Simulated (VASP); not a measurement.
Output of a VASP run:

File OSZICAR:
```
       N       E                     dE             d eps       ncg     rms          rms(c)
DAV:   1     0.368261973399E+03    0.36826E+03   -0.29584E+04  1688   0.159E+03
DAV:   2    -0.103649894945E+03   -0.47191E+03   -0.46080E+03  1872   0.389E+02
DAV:   3    -0.130797101958E+03   -0.27147E+02   -0.26961E+02  1866   0.785E+01
DAV:   4    -0.131475272100E+03   -0.67817E+00   -0.67480E+00  1829   0.116E+01
DAV:   5    -0.131492657197E+03   -0.17385E-01   -0.17379E-01  1966   0.170E+00    0.287E+01
DAV:   6    -0.122987736352E+03    0.85049E+01   -0.20348E+01  1756   0.296E+01    0.736E+00
DAV:   7    -0.118839783266E+03    0.41480E+01   -0.83836E+00  1645   0.138E+01    0.526E+00
DAV:   8    -0.116808415671E+03    0.20314E+01   -0.18956E+00  1863   0.759E+00    0.190E+00
DAV:   9    -0.115961504765E+03    0.84691E+00   -0.20945E-01  1784   0.328E+00    0.109E+00
DAV:  10    -0.114839402105E+03    0.11221E+01   -0.18943E-01  1838   0.357E+00    0.304E-01
DAV:  11    -0.113987186165E+03    0.85222E+00   -0.99936E-02  1649   0.201E+00    0.180E-01
DAV:  12    -0.113904687111E+03    0.82499E-01   -0.46426E-02  1712   0.159E+00    0.149E-01
DAV:  13    -0.113709655907E+03    0.19503E+00   -0.58975E-02  1572   0.170E+00    0.142E-01
DAV:  14    -0.113621943088E+03    0.87713E-01   -0.98447E-02  1558   0.222E+00    0.122E-01
DAV:  15    -0.113806778320E+03   -0.18484E+00   -0.75529E-02  1544   0.176E+00    0.105E-01
DAV:  16    -0.113894685684E+03   -0.87907E-01   -0.60091E-02  1523   0.195E+00    0.995E-02
DAV:  17    -0.113892623814E+03    0.20619E-02   -0.54803E-03  1775   0.479E-01    0.988E-02
DAV:  18    -0.113892246342E+03    0.37747E-03   -0.25508E-04  1908   0.674E-02    0.103E-01
DAV:  19    -0.113891667205E+03    0.57914E-03   -0.23770E-04  1779   0.103E-01    0.797E-02
DAV:  20    -0.113894823948E+03   -0.31567E-02   -0.12439E-02  1616   0.765E-01    0.854E-02
DAV:  21    -0.113896572976E+03   -0.17490E-02   -0.70864E-04  1600   0.159E-01    0.752E-02
DAV:  22    -0.113896909440E+03   -0.33646E-03   -0.70883E-05  1786   0.615E-02    0.751E-02
DAV:  23    -0.113897082361E+03   -0.17292E-03   -0.34840E-04  1870   0.108E-01    0.448E-02
DAV:  24    -0.113897458267E+03   -0.37591E-03   -0.31114E-04  1741   0.100E-01    0.333E-02
DAV:  25    -0.113897468280E+03   -0.10012E-04   -0.10425E-04  1666   0.646E-02    0.407E-02
DAV:  26    -0.113897471526E+03   -0.32466E-05   -0.17844E-05  1764   0.311E-02    0.377E-02
DAV:  27    -0.113897487889E+03   -0.16362E-04   -0.36509E-05  1856   0.298E-02    0.370E-02
DAV:  28    -0.113897488280E+03   -0.39160E-06   -0.43548E-06  1747   0.119E-02    0.317E-02
DAV:  29    -0.113897490700E+03   -0.24199E-05   -0.16074E-06  1436   0.816E-03    0.270E-02
DAV:  30    -0.113897489842E+03    0.85814E-06   -0.39084E-06  1677   0.777E-03    0.174E-02
DAV:  31    -0.113897490838E+03   -0.99630E-06   -0.11800E-06  1478   0.776E-03    0.140E-02
DAV:  32    -0.113897491253E+03   -0.41454E-06   -0.11107E-07  1031   0.271E-03    0.122E-02
DAV:  33    -0.113897491233E+03    0.20155E-07   -0.28366E-07  1280   0.384E-03
   1 F= -.11389749E+03 E0= -.11389749E+03  d E =0.000000E+00
       N       E                     dE             ncg
       N       E                     dE             ncg
       N       E                     dE             ncg
```

### OUTCAR
```
------------------------ aborting loop because EDIFF is reached ----------------------------------------
  FORCE on cell =-STRESS in cart. coord.  units (eV):
  Direction    XX          YY          ZZ          XY          YZ          ZX
  --------------------------------------------------------------------------------------
  Total        0.0286628      0.0286628     -0.0056096      0.0000000      0.0000000     -0.0000000
  in kB        0.3529606      0.3529607     -0.0690780      0.0000000      0.0000000     -0.0000000
  external PRESSURE =       0.2122811 kB  Pullay stress =       0.0000000 kB
  volume of cell :      130.11
      direct lattice vectors                 reciprocal lattice vectors
     1.660765142 -2.876530039  0.000000000     0.301066049 -0.173820538  0.000000000
     1.660765142  2.876530039  0.000000000     0.301066049  0.173820538  0.000000000
     0.000000000  0.000000000 13.617436225     0.000000000  0.000000000  0.073435262
 POSITION                                       TOTAL-FORCE (eV/Angst)
 -----------------------------------------------------------------------------------
      1.66077      0.95885      3.40436        -0.000000      0.000000      0.000000
      1.66077     -0.95885     10.21308         0.000000      0.000000      0.000000
      1.66077      0.95885     11.86894         0.000000     -0.000000     -0.007203
      1.66077     -0.95885      5.06022        -0.000000     -0.000000     -0.007203
      1.66077     -0.95885      1.74850        -0.000000     -0.000000      0.007203
      1.66077      0.95885      8.55722        -0.000000      0.000000      0.007203
 -----------------------------------------------------------------------------------
    total drift:                               -0.000232      0.001570     -0.000030
  FREE ENERGIE OF THE ION-ELECTRON SYSTEM (eV)
  ---------------------------------------------------
  free  energy   TOTEN  =      -113.8974912327 eV

  energy  without entropy=     -113.8974912327  energy(sigma->0) =     -113.89749123

 total charge

# of ion       s       p       d       tot
------------------------------------------
    1        2.264   6.183   3.894  12.341
    2        2.264   6.183   3.894  12.341
    3        1.477   2.375   0.063   3.914
    4        1.477   2.375   0.063   3.914
    5        1.477   2.375   0.063   3.914
    6        1.477   2.375   0.063   3.914
--------------------------------------------------
tot         10.437  21.864   8.038  40.339

 Electric field gradients after diagonalization (V/A^2)
 (convention: |V_zz| > |V_xx| > |V_yy|)
----------------------------------------------------------------------
 ion       V_xx      V_yy      V_zz     asymmetry (V_yy - V_xx)/ V_zz
----------------------------------------------------------------------
   1      38.032    38.026   -76.057       0.000
   2      38.032    38.026   -76.057       0.000
   3      52.848    52.848  -105.696       0.000
   4      52.848    52.848  -105.696       0.000
   5      52.848    52.848  -105.696       0.000
   6      52.848    52.848  -105.696       0.000
```
(Selected blocks of OUTCAR.)

**POSCAR**
```
MoSe2
1
    1.6607651422    -2.8765300388     0.0000000000
    1.6607651422     2.8765300388     0.0000000000
    0.0000000000     0.0000000000    13.6174362250
Mo Se
2 4
Direct
  0.3333330000   0.6666670000   0.2500000000
  0.6666670000   0.3333330000   0.7500000000
  0.3333330000   0.6666670000   0.8715984449
  0.6666670000   0.3333330000   0.3715984449
  0.6666670000   0.3333330000   0.1284015551
  0.3333330000   0.6666670000   0.6284015551
```

Write an INCAR and KPOINTS that could have produced this output.

Several could match; the one computed here: the input of the run itself, r2SCAN meta-GGA, plane waves, VASP's PBE PAW potentials (set 64).

### INCAR
```
ALGO=Normal
EDIFF=1E-7
ENCUT=520
ISIF=2
ISMEAR=-5
LASPH=.TRUE.
LCHARG=.FALSE.
LEFG=.TRUE.
LMAXMIX=4
LMIXTAU=.TRUE.
LORBIT=11
LREAL=.FALSE.
LWAVE=.FALSE.
METAGGA=R2SCAN
NEDOS=601
NELM=100
PREC=Accurate
SYSTEM=MoSe2
```

File KPOINTS:
```
Regular mesh
0
G
9 9 2
0 0 0
```

KPOINTS_OPT:
```
k-points along high-symmetry lines
6
Line-mode
Reciprocal
  0.000000   0.000000   0.000000 ! GAMMA
 -0.000000   0.500000   0.000000 ! M

 -0.000000   0.500000   0.000000 ! M
 -0.333333   0.666667   0.000000 ! K

 -0.333333   0.666667   0.000000 ! K
  0.000000   0.000000   0.000000 ! GAMMA

  0.000000   0.000000   0.000000 ! GAMMA
  0.000000   0.000000   0.500000 ! A

  0.000000   0.000000   0.500000 ! A
 -0.000000   0.500000   0.500000 ! L

 -0.000000   0.500000   0.500000 ! L
 -0.333333   0.666667   0.500000 ! H

 -0.333333   0.666667   0.500000 ! H
  0.000000   0.000000   0.500000 ! A

 -0.000000   0.500000   0.500000 ! L
 -0.000000   0.500000   0.000000 ! M

 -0.333333   0.666667   0.500000 ! H
 -0.333333   0.666667   0.000000 ! K
```

POTCAR, in this order: Mo_sv Se (PBE.64 set). Program: vasp_std.

The compound is MoSe2 in the 2H layered structure. It was relaxed first, which changed the volume by +7 %.
